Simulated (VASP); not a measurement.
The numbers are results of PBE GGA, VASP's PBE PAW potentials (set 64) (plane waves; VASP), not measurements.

Input for VASP

### POSCAR
```
Tb
1
    3.6727820000     0.0000000000     0.0000000000
   -1.8363910000     3.1807230000     0.0000000000
    0.0000000000     0.0000000000    17.8242830000
Tb
6
Direct
  0.6666670000   0.3333330000   0.9172400000
  0.3333330000   0.6666670000   0.0827600000
  0.3333330000   0.6666670000   0.4172400000
  0.6666670000   0.3333330000   0.5827600000
  0.0000000000   0.0000000000   0.2500000000
  0.0000000000   0.0000000000   0.7500000000
```

### KPOINTS
```
Automatic mesh
0
Gamma
2 2 1
0.5 0.5 0.5
```

INCAR:
```
SYSTEM=Tb
PREC=Accurate; ENCUT=300; LREAL=.False.
LASPH=.True.
EDIFF=1E-6; NELM=100; ALGO=Normal
LMAXMIX=6
ISMEAR=0; SIGMA=0.2
GGA=PE
ISPIN=2
ISIF=2
LWAVE=.False.; LCHARG=.False.; LORBIT=11
```

POTCAR, in this order: Tb (PBE.64 set). Program: vasp_std. The INCAR's line for the spin-polarised start is left out here.

The resulting files:

**OUTCAR**
```
 ion  position               nearest neighbor table
   1  0.667  0.333  0.917-
   2  0.333  0.667  0.083-
   3  0.333  0.667  0.417-
   4  0.667  0.333  0.583-
   5  0.000  0.000  0.250-
   6  0.000  0.000  0.750-
  LATTYP: Found a hexagonal cell.
 ALAT       =     3.6727820000
 C/A-ratio  =     4.8530740458
 Subroutine PRICEL returns:
 Original cell was already a primitive cell.
 Subroutine GETGRP returns: Found 24 space group operations
The static configuration has the point symmetry D_3d.
 The point group associated with its full space group is D_6h.
The dynamic configuration has the point symmetry D_3d.
The overall configuration has the point symmetry D_3d.
 Subroutine INISYM returns: Found 24 space group operations
 Subroutine IBZKPT returns following result:
 Found      2 irreducible k-points:

 Following reciprocal coordinates:
            Coordinates               Weight
  0.250000  0.250000  0.500000      6.000000
 -0.250000  0.250000  0.500000      6.000000
   k-points           NKPTS =      2   k-points in BZ     NKDIM =      2   number of bands    NBANDS=     86
   number of dos      NEDOS =    301   number of ions     NIONS =      6
   total plane-waves  NPLWV =  62208
   dimension x,y,z NGX =    24 NGY =   24 NGZ =  108
   dimension x,y,z NGXF=    48 NGYF=   48 NGZF=  216
   ions per type =               6
   PREC   = accura    normal or accurate (medium, high low for compatibility)
   ISTART =      0    job   : 0-new  1-cont  2-samecut
   ICHARG =      2    charge: 1-file 2-atom 10-const
   ISPIN  =      2    spin polarized calculation?
   LNONCOLLINEAR =      F non collinear calculations
   LSORBIT =      F    spin-orbit coupling
   INIWAV =      1    electr: 0-lowe 1-rand  2-diag
   ENCUT  =  300.0 eV  22.05 Ry    4.70 a.u.   5.19  5.19 25.17*2*pi/ulx,y,z
   NELM   =    100;   NELMIN=  2; NELMDL= -5     # of ELM steps
...
```

OSZICAR:
```
...
DAV:  12    -0.995128128727E+02    0.33861E+01   -0.84094E+01   926   0.527E+01    0.166E+02
DAV:  13    -0.812891984200E+02    0.18224E+02   -0.29930E+01  1244   0.344E+01    0.897E+01
DAV:  14    -0.804736735642E+02    0.81552E+00   -0.93773E+00  1210   0.327E+01    0.979E+01
DAV:  15    -0.835711800797E+02   -0.30975E+01   -0.47722E+00  1280   0.898E+00    0.996E+01
DAV:  16    -0.858282744233E+02   -0.22571E+01   -0.13350E+00  1232   0.504E+00    0.937E+01
DAV:  17    -0.796551801884E+02    0.61731E+01   -0.33147E+00   864   0.145E+01    0.798E+01
DAV:  18    -0.771686107384E+02    0.24866E+01   -0.24402E+00  1136   0.106E+01    0.810E+01
DAV:  19    -0.726162385992E+02    0.45524E+01   -0.22060E+00  1026   0.115E+01    0.636E+01
DAV:  20    -0.640792497650E+02    0.85370E+01   -0.45368E+00   958   0.191E+01    0.410E+01
DAV:  21    -0.626632989320E+02    0.14160E+01   -0.57033E+00  1034   0.107E+01    0.516E+01
DAV:  22    -0.617038302490E+02    0.95947E+00   -0.82996E-01  1178   0.343E+00    0.517E+01
DAV:  23    -0.607505851875E+02    0.95325E+00   -0.21159E-01  1168   0.249E+00    0.506E+01
DAV:  24    -0.579913557638E+02    0.27592E+01   -0.86224E-01  1076   0.684E+00    0.466E+01
DAV:  25    -0.565314746120E+02    0.14599E+01   -0.58833E-01  1144   0.304E+00    0.450E+01
DAV:  26    -0.566992160776E+02   -0.16774E+00   -0.19051E-01  1192   0.173E+00    0.456E+01
DAV:  27    -0.568202975717E+02   -0.12108E+00   -0.21947E-02  1160   0.721E-01    0.464E+01
DAV:  28    -0.566638947131E+02    0.15640E+00   -0.77866E-03  1020   0.503E-01    0.466E+01
DAV:  29    -0.566751837954E+02   -0.11289E-01   -0.19305E-03  1096   0.204E-01    0.468E+01
DAV:  30    -0.567371153491E+02   -0.61932E-01   -0.40084E-02   948   0.128E+00    0.506E+01
DAV:  31    -0.568752559671E+02   -0.13814E+00   -0.34794E-02   964   0.130E+00    0.474E+01
DAV:  32    -0.568834325042E+02   -0.81765E-02   -0.46206E-03  1010   0.344E-01    0.468E+01
DAV:  33    -0.566319303629E+02    0.25150E+00   -0.24020E-02   872   0.129E+00    0.444E+01
DAV:  34    -0.567385446622E+02   -0.10661E+00   -0.10584E-02   950   0.851E-01    0.464E+01
DAV:  35    -0.562395241390E+02    0.49902E+00   -0.12754E-01   864   0.235E+00    0.390E+01
DAV:  36    -0.563057452292E+02   -0.66221E-01   -0.92575E-02  1016   0.154E+00    0.400E+01
DAV:  37    -0.551608594031E+02    0.11449E+01   -0.11770E+00   908   0.662E+00    0.234E+01
DAV:  38    -0.552854414943E+02   -0.12458E+00   -0.14672E-01  1050   0.233E+00    0.208E+01
DAV:  39    -0.553964217997E+02   -0.11098E+00   -0.41447E-02  1080   0.126E+00    0.194E+01
DAV:  40    -0.554777675592E+02   -0.81346E-01   -0.63162E-02  1040   0.157E+00    0.174E+01
DAV:  41    -0.554177007646E+02    0.60067E-01   -0.30757E-02  1176   0.779E-01    0.158E+01
DAV:  42    -0.553966248830E+02    0.21076E-01   -0.12888E-02  1098   0.732E-01    0.155E+01
DAV:  43    -0.552858325508E+02    0.11079E+00   -0.17744E-02  1014   0.826E-01    0.144E+01
DAV:  44    -0.552656220867E+02    0.20210E-01   -0.48832E-03  1248   0.282E-01    0.145E+01
DAV:  45    -0.552362531703E+02    0.29369E-01   -0.70987E-04   988   0.136E-01    0.144E+01
DAV:  46    -0.552339609460E+02    0.22922E-02   -0.20386E-04  1160   0.589E-02    0.144E+01
DAV:  47    -0.551416360212E+02    0.92325E-01   -0.10408E-02   976   0.602E-01    0.145E+01
DAV:  48    -0.551548320661E+02   -0.13196E-01   -0.19487E-03  1052   0.287E-01    0.146E+01
DAV:  49    -0.551840416249E+02   -0.29210E-01   -0.39119E-02   908   0.113E+00    0.141E+01
DAV:  50    -0.551854144935E+02   -0.13729E-02   -0.15767E-01   930   0.168E+00    0.121E+01
DAV:  51    -0.559923737739E+02   -0.80696E+00   -0.14838E+00  1010   0.537E+00    0.367E+01
DAV:  52    -0.557227744615E+02    0.26960E+00   -0.13465E-01  1078   0.196E+00    0.363E+01
DAV:  53    -0.555992485384E+02    0.12353E+00   -0.20515E-02  1112   0.663E-01    0.357E+01
DAV:  54    -0.555707668753E+02    0.28482E-01   -0.71586E-03  1030   0.484E-01    0.352E+01
DAV:  55    -0.554126605751E+02    0.15811E+00   -0.18046E-02  1090   0.745E-01    0.327E+01
DAV:  56    -0.553085581039E+02    0.10410E+00   -0.16874E+00  1010   0.890E+00    0.206E+01
DAV:  57    -0.557597132482E+02   -0.45116E+00   -0.42209E-01  1066   0.400E+00    0.178E+01
DAV:  58    -0.557653901179E+02   -0.56769E-02   -0.84143E-02  1204   0.133E+00    0.176E+01
DAV:  59    -0.557388374945E+02    0.26553E-01   -0.15577E-02  1192   0.833E-01    0.178E+01
DAV:  60    -0.557428559622E+02   -0.40185E-02   -0.26920E-02  1112   0.138E+00    0.193E+01
DAV:  61    -0.557123002290E+02    0.30556E-01   -0.10545E-01  1052   0.294E+00    0.175E+01
DAV:  62    -0.557531174436E+02   -0.40817E-01   -0.26023E-01  1042   0.480E+00    0.166E+01
DAV:  63    -0.557923924022E+02   -0.39275E-01   -0.62609E-02   996   0.158E+00    0.171E+01
DAV:  64    -0.557791746650E+02    0.13218E-01   -0.25088E-02  1130   0.155E+00    0.183E+01
DAV:  65    -0.557586940938E+02    0.20481E-01   -0.12443E-02  1192   0.631E-01    0.185E+01
DAV:  66    -0.557090789962E+02    0.49615E-01   -0.12246E-01   958   0.293E+00    0.149E+01
DAV:  67    -0.556837945662E+02    0.25284E-01   -0.21940E-02  1014   0.118E+00    0.141E+01
DAV:  68    -0.555589271851E+02    0.12487E+00   -0.55993E-02   986   0.229E+00    0.121E+01
DAV:  69    -0.555314769850E+02    0.27450E-01   -0.53411E-02  1090   0.180E+00    0.116E+01
DAV:  70    -0.554643033490E+02    0.67174E-01   -0.24041E-02  1064   0.133E+00    0.123E+01
DAV:  71    -0.554702100250E+02   -0.59067E-02   -0.19196E-02  1088   0.160E+00    0.129E+01
DAV:  72    -0.554248146994E+02    0.45395E-01   -0.21755E-02  1128   0.107E+00    0.145E+01
DAV:  73    -0.554842124729E+02   -0.59398E-01   -0.16962E-02  1054   0.101E+00    0.140E+01
DAV:  74    -0.554775698812E+02    0.66426E-02   -0.47985E-03  1114   0.409E-01    0.139E+01
DAV:  75    -0.554632285840E+02    0.14341E-01   -0.15705E-03  1212   0.187E-01    0.140E+01
DAV:  76    -0.555536646804E+02   -0.90436E-01   -0.20621E-02  1040   0.146E+00    0.151E+01
DAV:  77    -0.555234212585E+02    0.30243E-01   -0.44557E-02   970   0.259E+00    0.176E+01
DAV:  78    -0.554231326554E+02    0.10029E+00   -0.21814E-02  1014   0.151E+00    0.210E+01
DAV:  79    -0.554136535526E+02    0.94791E-02   -0.64517E-03  1088   0.375E-01    0.214E+01
DAV:  80    -0.554073990966E+02    0.62545E-02   -0.17428E-03  1120   0.410E-01    0.216E+01
DAV:  81    -0.557428176210E+02   -0.33542E+00   -0.30172E-01   942   0.441E+00    0.138E+01
DAV:  82    -0.556587847985E+02    0.84033E-01   -0.44822E-02  1058   0.172E+00    0.140E+01
DAV:  83    -0.555999855537E+02    0.58799E-01   -0.41899E-02  1038   0.193E+00    0.174E+01
DAV:  84    -0.556447191342E+02   -0.44734E-01   -0.72005E-03  1046   0.769E-01    0.163E+01
DAV:  85    -0.556751040778E+02   -0.30385E-01   -0.96950E-03  1134   0.767E-01    0.152E+01
DAV:  86    -0.558105736526E+02   -0.13547E+00   -0.68987E-02  1124   0.284E+00    0.112E+01
DAV:  87    -0.558280809243E+02   -0.17507E-01   -0.27669E-02  1052   0.125E+00    0.938E+00
DAV:  88    -0.558116773610E+02    0.16404E-01   -0.71477E-02  1034   0.295E+00    0.664E+00
DAV:  89    -0.558207919453E+02   -0.91146E-02   -0.36201E-02  1076   0.188E+00    0.647E+00
DAV:  90    -0.558402374266E+02   -0.19445E-01   -0.34647E-02  1104   0.147E+00    0.558E+00
DAV:  91    -0.558408965815E+02   -0.65915E-03   -0.13473E-01  1006   0.323E+00    0.479E+00
DAV:  92    -0.558801571479E+02   -0.39261E-01   -0.29168E-02  1046   0.160E+00    0.524E+00
DAV:  93    -0.558780710760E+02    0.20861E-02   -0.11916E-02   980   0.796E-01    0.398E+00
DAV:  94    -0.559023399752E+02   -0.24269E-01   -0.16240E-02  1010   0.142E+00    0.458E+00
DAV:  95    -0.559195241122E+02   -0.17184E-01   -0.26829E-02  1108   0.153E+00    0.443E+00
DAV:  96    -0.559149898459E+02    0.45343E-02   -0.13938E-02  1018   0.119E+00    0.341E+00
DAV:  97    -0.559225517711E+02   -0.75619E-02   -0.48245E-03  1104   0.471E-01    0.373E+00
DAV:  98    -0.559218964683E+02    0.65530E-03   -0.18266E-03  1176   0.341E-01    0.332E+00
DAV:  99    -0.559237540433E+02   -0.18576E-02   -0.50065E-04  1106   0.208E-01    0.340E+00
DAV: 100    -0.559262425059E+02   -0.24885E-02   -0.84197E-04  1106   0.282E-01
   1 F= -.55926243E+02 E0= -.55592134E+02  d E =-.668218E+00  mag=    36.8009
```

### OUTCAR
```
------------------------ aborting loop EDIFF was not reached (unconverged)  ----------------------------
  FORCE on cell =-STRESS in cart. coord.  units (eV):
  Direction    XX          YY          ZZ          XY          YZ          ZX
  --------------------------------------------------------------------------------------
  Total       -1.4939308     -1.4939313     -4.9789285      0.0000000      0.0000000      0.0000000
  in kB      -11.4949742    -11.4949777    -38.3101101      0.0000000      0.0000000      0.0000000
  external PRESSURE =     -20.4333540 kB  Pullay stress =       0.0000000 kB
  volume of cell :      208.23
      direct lattice vectors                 reciprocal lattice vectors
     3.672782000  0.000000000  0.000000000     0.272273171  0.157196964  0.000000000
    -1.836391000  3.180723000  0.000000000     0.000000000  0.314393929  0.000000000
     0.000000000  0.000000000 17.824283000     0.000000000  0.000000000  0.056103238
 POSITION                                       TOTAL-FORCE (eV/Angst)
 -----------------------------------------------------------------------------------
      1.83639      1.06024     16.34915        -0.000000      0.000000     -0.157376
     -0.00000      2.12048      1.47514         0.000000      0.000000      0.157376
     -0.00000      2.12048      7.43700         0.000000     -0.000000     -0.157376
      1.83639      1.06024     10.38728        -0.000000     -0.000000      0.157376
      0.00000      0.00000      4.45607         0.000000      0.000000      0.000000
      0.00000      0.00000     13.36821         0.000000      0.000000      0.000000
 -----------------------------------------------------------------------------------
    total drift:                                0.000000     -0.000000      0.000000
  FREE ENERGIE OF THE ION-ELECTRON SYSTEM (eV)
  ---------------------------------------------------
  free  energy   TOTEN  =       -55.9262425059 eV

  energy  without entropy=      -55.2580246174  energy(sigma->0) =      -55.59213356

 total charge

# of ion       s       p       d       f       tot
--------------------------------------------------
    1        2.081   5.602   0.428   8.117  16.229
    2        2.081   5.602   0.428   8.117  16.229
    3        2.081   5.602   0.428   8.117  16.229
    4        2.081   5.602   0.428   8.117  16.229
    5        2.081   5.601   0.423   8.266  16.372
    6        2.081   5.601   0.423   8.266  16.372
--------------------------------------------------
tot         12.489  33.612   2.560  48.998  97.659

 magnetization (x)

# of ion       s       p       d       f       tot
--------------------------------------------------
    1        0.000  -0.030   0.127   5.681   5.778
    2        0.000  -0.030   0.127   5.681   5.778
    3        0.000  -0.030   0.127   5.681   5.778
    4        0.000  -0.030   0.127   5.681   5.778
    5        0.001  -0.030   0.129   5.533   5.632
    6        0.001  -0.030   0.129   5.533   5.632
--------------------------------------------------
tot          0.002  -0.182   0.768  33.788  34.377
```
(Selected blocks of OUTCAR.)

stdout:
```
...
DAV:  81    -0.557428176210E+02   -0.33542E+00   -0.30172E-01   942   0.441E+00    0.138E+01
DAV:  82    -0.556587847985E+02    0.84033E-01   -0.44822E-02  1058   0.172E+00    0.140E+01
DAV:  83    -0.555999855537E+02    0.58799E-01   -0.41899E-02  1038   0.193E+00    0.174E+01
DAV:  84    -0.556447191342E+02   -0.44734E-01   -0.72005E-03  1046   0.769E-01    0.163E+01
DAV:  85    -0.556751040778E+02   -0.30385E-01   -0.96950E-03  1134   0.767E-01    0.152E+01
DAV:  86    -0.558105736526E+02   -0.13547E+00   -0.68987E-02  1124   0.284E+00    0.112E+01
DAV:  87    -0.558280809243E+02   -0.17507E-01   -0.27669E-02  1052   0.125E+00    0.938E+00
DAV:  88    -0.558116773610E+02    0.16404E-01   -0.71477E-02  1034   0.295E+00    0.664E+00
DAV:  89    -0.558207919453E+02   -0.91146E-02   -0.36201E-02  1076   0.188E+00    0.647E+00
DAV:  90    -0.558402374266E+02   -0.19445E-01   -0.34647E-02  1104   0.147E+00    0.558E+00
DAV:  91    -0.558408965815E+02   -0.65915E-03   -0.13473E-01  1006   0.323E+00    0.479E+00
DAV:  92    -0.558801571479E+02   -0.39261E-01   -0.29168E-02  1046   0.160E+00    0.524E+00
DAV:  93    -0.558780710760E+02    0.20861E-02   -0.11916E-02   980   0.796E-01    0.398E+00
DAV:  94    -0.559023399752E+02   -0.24269E-01   -0.16240E-02  1010   0.142E+00    0.458E+00
DAV:  95    -0.559195241122E+02   -0.17184E-01   -0.26829E-02  1108   0.153E+00    0.443E+00
DAV:  96    -0.559149898459E+02    0.45343E-02   -0.13938E-02  1018   0.119E+00    0.341E+00
DAV:  97    -0.559225517711E+02   -0.75619E-02   -0.48245E-03  1104   0.471E-01    0.373E+00
DAV:  98    -0.559218964683E+02    0.65530E-03   -0.18266E-03  1176   0.341E-01    0.332E+00
DAV:  99    -0.559237540433E+02   -0.18576E-02   -0.50065E-04  1106   0.208E-01    0.340E+00
DAV: 100    -0.559262425059E+02   -0.24885E-02   -0.84197E-04  1106   0.282E-01

 -----------------------------------------------------------------------------
|                                                                             |
|           W    W    AA    RRRRR   N    N  II  N    N   GGGG   !!!           |
|           W    W   A  A   R    R  NN   N  II  NN   N  G    G  !!!           |
|           W    W  A    A  R    R  N N  N  II  N N  N  G       !!!           |
|           W WW W  AAAAAA  RRRRR   N  N N  II  N  N N  G  GGG   !            |
|           WW  WW  A    A  R   R   N   NN  II  N   NN  G    G                |
|           W    W  A    A  R    R  N    N  II  N    N   GGGG   !!!           |
|                                                                             |
|     The electronic self-consistency was not achieved in the given           |
|     number of steps (NELM). The forces and other quantities evaluated       |
|     might not be reliable so examine the results carefully. If you find     |
|     spurious results, we suggest increasing NELM, if you were close to      |
|     convergence or switching to a different ALGO or adjusting the           |
|     density mixing parameters otherwise.                                    |
|                                                                             |
 -----------------------------------------------------------------------------

   1 F= -.55926243E+02 E0= -.55592134E+02  d E =-.668218E+00  mag=    36.8009
```

Self-consistency was not reached in 100 steps, so the energy, moments, forces and stress are those of an unfinished run. The open 4f shell of Tb is treated as valence in plain PBE, without a Hubbard U or spin–orbit coupling, which describes such localised electrons poorly.

At this cut-off the stress carries a Pulay error, which pulls relaxed volumes low.  The run starts ferromagnetic, with 6 μB on each atom; no other magnetic order is shown here.

The structure comes from a computed database's Tb entry; how it stands against other phases isn't given here. The cell was not relaxed at this level. The k-mesh is coarse (spacing up to 0.99 per Å, 2π included), so the numbers may not be converged in it. The run is one of a series of settings (KPOINTS 2×2×1 Γ-centred mesh shifted by (0.5, 0.5, 0.5) against the base run), some of them coarse on purpose.
